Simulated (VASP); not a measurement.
# ReSe (F-43m) in VASP: further runs

Runs on ReSe. Level: PBEsol. Tasks: single point.

Program: VASP 6.6.1. These are calculated values, not measurements. Logs are shortened: lines on timing, memory, paths and dates and some standing lists are left out, and cuts for length are marked.

## (1) Starting point

Symmetry: F-43m, No. 216, cubic system. The conventional cell has a = 5.485 Å, b = 5.485 Å, c = 5.485 Å, α = 90.00°, β = 90.00°, γ = 90.00°. Around Re (site symmetry -43m) lie 4 Se at 2.38 Å. Se (site symmetry -43m) has 4 Re at 2.38 Å as nearest neighbours.

The cell was built by a generator and needn't be a form met in nature.

## (2) Single point, PBEsol

File INCAR:

```
SYSTEM = ReSe
PREC = Accurate
ENCUT = 520
EDIFF = 1E-7
ISMEAR = 0
SIGMA = 0.1
LREAL = .False.
LASPH = .True.
NELM = 100
ALGO = Normal
ISIF = 2
LWAVE = .False.
LCHARG = .False.
GGA = PS
NBANDS = 14
```

File KPOINTS:

```
regular mesh
0
Gamma
  6 6 6
  0 0 0
```

File POSCAR:

```
ReSe
1.0
    0.0000000000      2.7424346748      2.7424346748
    2.7424346748      0.0000000000      2.7424346748
    2.7424346748      2.7424346748      0.0000000000
Re Se
1 1
Direct
    0.0000000000      0.0000000000      0.0000000000
    0.2500000000      0.2500000000      0.2500000000
```

Potentials or basis: VASP PAW PBE potentials, release 64 (Re, Se).

On the command line:

```bash
$ cat potpaw_PBE.64/Re/POTCAR potpaw_PBE.64/Se/POTCAR > POTCAR
$ mpirun -np 1 vasp_std > vasp.out
```

OUTCAR:

```text
SYSTEM = ReSe
   PREC = Accurate
   ENCUT = 520
   EDIFF = 1E-7
   ISMEAR = 0
   LREAL = .False.
   LASPH = .True.
   NELM = 100
   ISIF = 2
   GGA = PS

 ion  position               nearest neighbor table
   1  0.000  0.000  0.000-   2 2.38   2 2.38   2 2.38   2 2.38
   2  0.250  0.250  0.250-   1 2.38   1 2.38   1 2.38   1 2.38

  LATTYP: Found a face centered cubic cell.
 ALAT       =     5.4848693496

  Lattice vectors:

 A1 = (   0.0000000000,   2.7424346748,   2.7424346748)
 A2 = (   2.7424346748,   0.0000000000,   2.7424346748)
 A3 = (   2.7424346748,   2.7424346748,   0.0000000000)

Analysis of symmetry for initial positions (statically):
=====================================================================
 Subroutine PRICEL returns:
 Original cell was already a primitive cell.

 Routine SETGRP: Setting up the symmetry group for a
 face centered cubic supercell.

 Subroutine GETGRP returns: Found 24 space group operations
 (whereof 24 operations were pure point group operations)
 out of a pool of 48 trial point group operations.

The static configuration has the point symmetry T_d .

Analysis of symmetry for dynamics (positions and initial velocities):
=====================================================================
 Subroutine PRICEL returns:
 Original cell was already a primitive cell.

 Routine SETGRP: Setting up the symmetry group for a
 face centered cubic supercell.

 Subroutine GETGRP returns: Found 24 space group operations
 (whereof 24 operations were pure point group operations)
 out of a pool of 48 trial point group operations.

The dynamic configuration has the point symmetry T_d .

 Subroutine INISYM returns: Found 24 space group operations
 (whereof 24 operations are pure point group operations),
 and found     1 'primitive' translations

----------------------------------------------------------------------------------------

                                     Primitive cell

  volume of cell :      41.2514

  direct lattice vectors                    reciprocal lattice vectors
     0.000000000  2.742434675  2.742434675    -0.182319748  0.182319748  0.182319748
     2.742434675  0.000000000  2.742434675     0.182319748 -0.182319748  0.182319748
     2.742434675  2.742434675  0.000000000     0.182319748  0.182319748 -0.182319748

  length of vectors
     3.878388311  3.878388311  3.878388311     0.315787068  0.315787068  0.315787068

  position of ions in fractional coordinates (direct lattice)
     0.000000000  0.000000000  0.000000000
     0.250000000  0.250000000  0.250000000

  ion indices of the primitive-cell ions
   primitive index   ion index
                 1           1
                 2           2

----------------------------------------------------------------------------------------

 KPOINTS: regular mesh

Automatic generation of k-mesh.
 Grid dimensions read from file:
 generate k-points for:    6    6    6

 Generating k-lattice:

  Cartesian coordinates                     Fractional coordinates (reciprocal lattice)
    -0.030386625  0.030386625  0.030386625     0.166666667  0.000000000  0.000000000
     0.030386625 -0.030386625  0.030386625     0.000000000  0.166666667  0.000000000
     0.030386625  0.030386625 -0.030386625     0.000000000  0.000000000  0.166666667

  Length of vectors
     0.052631178  0.052631178  0.052631178

  Shift w.r.t. Gamma in fractional coordinates (k-lattice)
     0.000000000  0.000000000  0.000000000

 Subroutine IBZKPT returns following result:
 ===========================================

 Found     16 irreducible k-points:

 Following reciprocal coordinates:
            Coordinates               Weight
  0.000000  0.000000  0.000000      1.000000
  0.166667  0.000000  0.000000      8.000000
  0.333333  0.000000  0.000000      8.000000
  0.500000  0.000000  0.000000      4.000000
  0.166667  0.166667  0.000000      6.000000
  0.333333  0.166667  0.000000     24.000000
[... 8 lines left out ...]
 -0.333333  0.333333  0.166667     24.000000
 -0.333333  0.500000  0.166667     12.000000
   k-points           NKPTS =     16   k-points in BZ     NKDIM =     16   number of bands    NBANDS=     14
   number of dos      NEDOS =    301   number of ions     NIONS =      2
   total plane-waves  NPLWV =  27000
   dimension x,y,z NGX =    30 NGY =   30 NGZ =   30
   dimension x,y,z NGXF=    60 NGYF=   60 NGZF=   60
   ions per type =               1   1
   NGX,Y,Z   is equivalent  to a cutoff of  12.86, 12.86, 12.86 a.u.
   NGXF,Y,Z  is equivalent  to a cutoff of  25.72, 25.72, 25.72 a.u.
 SYSTEM =  ReSe
   PREC   = accura    normal or accurate (medium, high low for compatibility)
   ISTART =      0    job   : 0-new  1-cont  2-samecut
   ICHARG =      2    charge: 1-file 2-atom 10-const
   ISPIN  =      1    spin polarized calculation?
   LNONCOLLINEAR =      F non collinear calculations
   LSORBIT =      F    spin-orbit coupling
   LASPH  =      T    aspherical Exc in radial PAW
   ENCUT  =  520.0 eV  38.22 Ry    6.18 a.u.   7.21  7.21  7.21*2*pi/ulx,y,z
   NELM   =    100;   NELMIN=  2; NELMDL= -5     # of ELM steps
   EDIFF  = 0.1E-06   stopping-criterion for ELM
   LREAL  =      F    real-space projection
   EDIFFG = 0.1E-05   stopping-criterion for IOM
   NSW    =      0    number of steps for IOM
   IBRION =     -1    ionic relax: 0-MD 1-quasi-New 2-CG
   NFREE  =      0    steps in history (QN), initial steepest desc. (CG)
   ISIF   =      2    stress and relaxation
   ISYM   =      2    0-nonsym 1-usesym 2-fastsym
   POTIM  = 0.5000    time-step for ionic-motion
   TEBEG  =    0.0;   TEEND  =   0.0 temperature during run
   PSTRESS=    0.0 pullay stress
   NELECT =      13.0000    total number of electrons
   NUPDOWN=      -1.0000    fix difference up-down
   EMIN   =  10.00;   EMAX   =-10.00  energy-range for DOS
   EFERMI =   0.00;   METHOD = LEGACY
   ISMEAR =     0;   SIGMA  =   0.10  broadening in eV -4-tet -1-fermi 0-gaus
   EFERMI_NEDOS =   21; number of points for ismear=-14 and -15
   IALGO  =     38    algorithm
   IMIX   =      4    mixing-type and parameters
     AMIX     =   0.40;   BMIX     =  1.00
     AMIX_MAG =   1.60;   BMIX_MAG =  1.00
  volume/ion in A,a.u.               =      20.63       139.19
  Fermi-wavevector in a.u.,A,eV,Ry     =   1.114063  2.105273 16.886678  1.241136
  Thomas-Fermi vector in A             =   2.250654
   LORBIT       =      0    0 simple, 1 ext, 2 COOP (PROOUT), +10 PAW based schemes
   GGA     = PS    functional components
   LHFCALC =     F    Hartree Fock is set to
   AEXX    =    0.0000 exact exchange contribution
   IVDW    =     0    specifies the selected vdW correction
   LEPSILON=     F    determine dielectric tensor
   LRPA    =     F    only Hartree local field effects (RPA)
 non-spin polarized calculation
 Gauss-broadening in eV      SIGMA  =   0.10
  energy-cutoff  :      520.00
  volume of cell :       41.25
 maximum number of plane-waves:      1139
 NGX is ok and might be reduce to    30
   NGX = 15   NGY = 15   NGZ = 15

 number of electron      13.0000000 magnetization

 Free energy of the ion-electron system (eV)
  ---------------------------------------------------
  ext. energy  EPLUGINS =         0.00000000
  ---------------------------------------------------
  free energy    TOTEN  =       -15.49835073 eV

  energy without entropy =      -15.48561572  energy(sigma->0) =      -15.49198322

 E-fermi :   4.9960     XC(G=0): -10.9142

 val. band max:        4.9920911164   @ k =  -0.3333   0.1667   0.0000
 cond. band min:       5.0019751552   @ k =  -0.3333   0.3333   0.0000
 fundamental gap:      0.0098840388
 Fermi energy:         4.9959809742

 k-point     1 :       0.0000    0.0000    0.0000
  band No.  band energies     occupation
      1     -10.4942      2.00000
      2      -0.4553      2.00000
      3      -0.4553      2.00000
      4      -0.4553      2.00000
      5       4.1074      2.00000
      6       4.1074      2.00000
      7       6.0790      0.00000
      8       9.9103      0.00000
      9       9.9103      0.00000
     10       9.9103      0.00000
     11      12.7035      0.00000
     12      12.7035      0.00000
     13      12.7035      0.00000
     14      17.0211      0.00000

 k-point     2 :       0.1667    0.0000    0.0000
  band No.  band energies     occupation
      1     -10.2822      2.00000
      2      -0.8524      2.00000
      3      -0.3257      2.00000
      4      -0.3257      2.00000
      5       4.0171      2.00000
      6       4.0171      2.00000
      7       6.9917      0.00000
      8       8.5026      0.00000
      9       9.5863      0.00000
     10       9.5863      0.00000
     11      11.8115      0.00000
     12      13.0409      0.00000
     13      13.0409      0.00000
     14      17.5736      0.00000

 k-point     3 :       0.3333    0.0000    0.0000
  band No.  band energies     occupation
      1      -9.8310      2.00000
      2      -1.3412      2.00000
      3      -0.1038      2.00000
      4      -0.1038      2.00000
      5       4.1528      2.00000
      6       4.1528      2.00000
      7       5.6592      0.00000
      8       8.3200      0.00000
      9       8.3200      0.00000
     10       8.5224      0.00000
     11      12.2966      0.00000
     12      14.0866      0.00000
     13      14.0866      0.00000
     14      17.4658      0.00000
[... 188 lines left out ...]
 k-point    15 :      -0.3333    0.3333    0.1667
  band No.  band energies     occupation
      1      -9.3590      2.00000
      2      -1.0273      2.00000
      3      -0.6512      2.00000
      4       0.5501      2.00000
      5       3.1560      2.00000
      6       4.1123      2.00000
      7       4.8141      1.98990
      8       6.3746      0.00000
      9       7.3095      0.00000
     10      11.3594      0.00000
     11      13.1176      0.00000
     12      13.4107      0.00000
     13      15.4665      0.00000
     14      18.0136      0.00000

 k-point    16 :      -0.3333    0.5000    0.1667
  band No.  band energies     occupation
      1      -9.2783      2.00000
      2      -1.4784      2.00000
      3      -0.1180      2.00000
      4       0.8438      2.00000
      5       2.8892      2.00000
      6       3.9741      2.00000
      7       4.8622      1.94144
      8       5.8485      0.00000
      9       6.9175      0.00000
     10      12.2819      0.00000
     11      12.7213      0.00000
     12      14.4529      0.00000
     13      14.6800      0.00000
     14      19.0942      0.00000

------------------------ aborting loop because EDIFF is reached ----------------------------------------

  FORCE on cell =-STRESS in cart. coord.  units (eV):
  Direction    XX          YY          ZZ          XY          YZ          ZX
  --------------------------------------------------------------------------------------
  -------------------------------------------------------------------------------------
  Total        0.1820937      0.1820937      0.1820937      0.0000000      0.0000000      0.0000000
  in kB        7.0723966      7.0723966      7.0723966      0.0000000      0.0000000      0.0000000
  external PRESSURE =       7.0723966 kB  Pullay stress =       0.0000000 kB

 VOLUME and BASIS-vectors are now :
 -----------------------------------------------------------------------------
  energy-cutoff  :      520.00
  volume of cell :       41.25
      direct lattice vectors                 reciprocal lattice vectors
     0.000000000  2.742434675  2.742434675    -0.182319748  0.182319748  0.182319748
     2.742434675  0.000000000  2.742434675     0.182319748 -0.182319748  0.182319748
     2.742434675  2.742434675  0.000000000     0.182319748  0.182319748 -0.182319748

 POSITION                                       TOTAL-FORCE (eV/Angst)
 -----------------------------------------------------------------------------------
      0.00000      0.00000      0.00000        -0.000000      0.000000      0.000000
      1.37122      1.37122      1.37122         0.000000      0.000000     -0.000000
 -----------------------------------------------------------------------------------
    total drift:                                0.000000      0.000000      0.000000

  FREE ENERGIE OF THE ION-ELECTRON SYSTEM (eV)
  ---------------------------------------------------
  free  energy   TOTEN  =       -15.4983507317 eV

  energy  without entropy=      -15.4856157150  energy(sigma->0) =      -15.49198322
```

Run time: 12 s. Hardware: 1 thread of Intel Xeon Platinum 8488C (Sapphire Rapids), shared host; peak memory 0.16 GiB.

Results:

* Free energy: -15.4984 eV
* Pressure: 0.7 GPa
* Band gap on the k mesh: none (metal or under the smearing width)

Caveat: the PAW data sets were made with another functional, which shifts forces and pressure a little.

## (3) Single point, PBEsol

This run uses another cell than the first one, of 27.83 Å³/atom, 1.349 times its volume.

File INCAR:

```
SYSTEM = ReSe
PREC     = Accurate       ! precision mode
ENCUT    = 520            ! plane-wave cutoff, eV
EDIFF    = 1E-6           ! SCF threshold, eV
ISMEAR   = 0              ! smearing method
SIGMA    = 0.1            ! smearing width, eV
LREAL    = .FALSE.        ! projectors in reciprocal space
LASPH    = .TRUE.         ! aspherical terms in the spheres
NELM     = 80             ! most SCF steps
ALGO     = Normal         ! electronic algorithm
ISIF     = 2              ! what is computed and relaxed
LWAVE    = .FALSE.        ! write WAVECAR
LCHARG   = .FALSE.        ! write CHGCAR
GGA      = PS             ! functional
NBANDS   = 14             ! bands
```

File KPOINTS:

```
Automatic mesh
0
G
  6 6 6
  0 0 0
```

File POSCAR:

```
ReSe
1.0
    0.0000000000      3.0305700000      3.0305700000
    3.0305700000      0.0000000000      3.0305700000
    3.0305700000      3.0305700000      0.0000000000
Re Se
1 1
Direct
    0.0000000000      0.0000000000      0.0000000000
    0.2500000000      0.2500000000      0.2500000000
```

Potentials or basis: VASP PAW PBE potentials, release 64 (Re, Se).

On the command line:

```bash
$ cat potpaw_PBE.64/Re/POTCAR potpaw_PBE.64/Se/POTCAR > POTCAR
$ mpirun -np 1 vasp_std > vasp.out
```

OUTCAR:

```text
SYSTEM = ReSe
   PREC = Accurate
   ENCUT = 520
   EDIFF = 1E-6
   ISMEAR = 0
   LREAL = .FALSE.
   LASPH = .TRUE.
   NELM = 80
   ISIF = 2
   GGA = PS

 ion  position               nearest neighbor table
   1  0.000  0.000  0.000-   2 2.62   2 2.62   2 2.62   2 2.62
   2  0.250  0.250  0.250-   1 2.62   1 2.62   1 2.62   1 2.62

  LATTYP: Found a face centered cubic cell.
 ALAT       =     6.0611400000

  Lattice vectors:

 A1 = (   0.0000000000,   3.0305700000,   3.0305700000)
[... 447 lines left out ...]

------------------------ aborting loop because EDIFF is reached ----------------------------------------

  FORCE on cell =-STRESS in cart. coord.  units (eV):
  Direction    XX          YY          ZZ          XY          YZ          ZX
  --------------------------------------------------------------------------------------
  -------------------------------------------------------------------------------------
  Total       -7.8459577     -7.8459577     -7.8459577      0.0000000     -0.0000000      0.0000000
  in kB     -225.8154174   -225.8154174   -225.8154174      0.0000000     -0.0000000      0.0000000
  external PRESSURE =    -225.8154174 kB  Pullay stress =       0.0000000 kB

 VOLUME and BASIS-vectors are now :
 -----------------------------------------------------------------------------
  energy-cutoff  :      520.00
  volume of cell :       55.67
      direct lattice vectors                 reciprocal lattice vectors
     0.000000000  3.030570000  3.030570000    -0.164985465  0.164985465  0.164985465
     3.030570000  0.000000000  3.030570000     0.164985465 -0.164985465  0.164985465
     3.030570000  3.030570000  0.000000000     0.164985465  0.164985465 -0.164985465

 POSITION                                       TOTAL-FORCE (eV/Angst)
 -----------------------------------------------------------------------------------
      0.00000      0.00000      0.00000        -0.000000     -0.000000     -0.000000
      1.51528      1.51528      1.51528         0.000000      0.000000      0.000000
 -----------------------------------------------------------------------------------
    total drift:                                0.000000      0.000000      0.000000

  FREE ENERGIE OF THE ION-ELECTRON SYSTEM (eV)
  ---------------------------------------------------
  free  energy   TOTEN  =       -14.1532753385 eV

  energy  without entropy=      -14.1365884449  energy(sigma->0) =      -14.14493189
```

OSZICAR:

```text
N       E                     dE             d eps       ncg     rms          rms(c)
DAV:   1     0.391168663119E+02    0.39117E+02   -0.53044E+03   684   0.826E+02
DAV:   2    -0.123327132561E+02   -0.51450E+02   -0.47561E+02   744   0.177E+02
DAV:   3    -0.146236466858E+02   -0.22909E+01   -0.22759E+01   672   0.431E+01
DAV:   4    -0.146369379280E+02   -0.13291E-01   -0.13279E-01   554   0.263E+00
DAV:   5    -0.146374251617E+02   -0.48723E-03   -0.48719E-03   724   0.547E-01    0.133E+01
DAV:   6    -0.142125278531E+02    0.42490E+00   -0.15875E+00   744   0.269E+01    0.358E+00
DAV:   7    -0.141664823612E+02    0.46045E-01   -0.15200E-01   708   0.636E+00    0.286E+00
DAV:   8    -0.141535310804E+02    0.12951E-01   -0.36381E-02   720   0.325E+00    0.301E-01
DAV:   9    -0.141532482285E+02    0.28285E-03   -0.11454E-03   726   0.295E-01    0.119E-01
DAV:  10    -0.141532709545E+02   -0.22726E-04   -0.11298E-04   700   0.110E-01    0.298E-02
DAV:  11    -0.141532752216E+02   -0.42672E-05   -0.53896E-06   666   0.356E-02    0.486E-03
DAV:  12    -0.141532753385E+02   -0.11684E-06   -0.67076E-07   472   0.772E-03
   1 F= -.14153275E+02 E0= -.14144932E+02  d E =-.166869E-01
```

Wall time 10 s (1 thread of Intel Xeon Platinum 8488C (Sapphire Rapids), shared host); peak memory 0.17 GiB.

Results:

| Item | Value |
| --- | --- |
| Free energy | -14.1533 eV |
| Pressure | -22.6 GPa |
| Band gap on the k mesh | none (metal or under the smearing width) |

Caveat: so large a pressure means that the cell lies far from this level's equilibrium, or that cutoff or potentials fall short; the potentials were made for another functional, which shifts forces and pressure. Spin-orbit coupling is left out, which matters for the levels of Re.
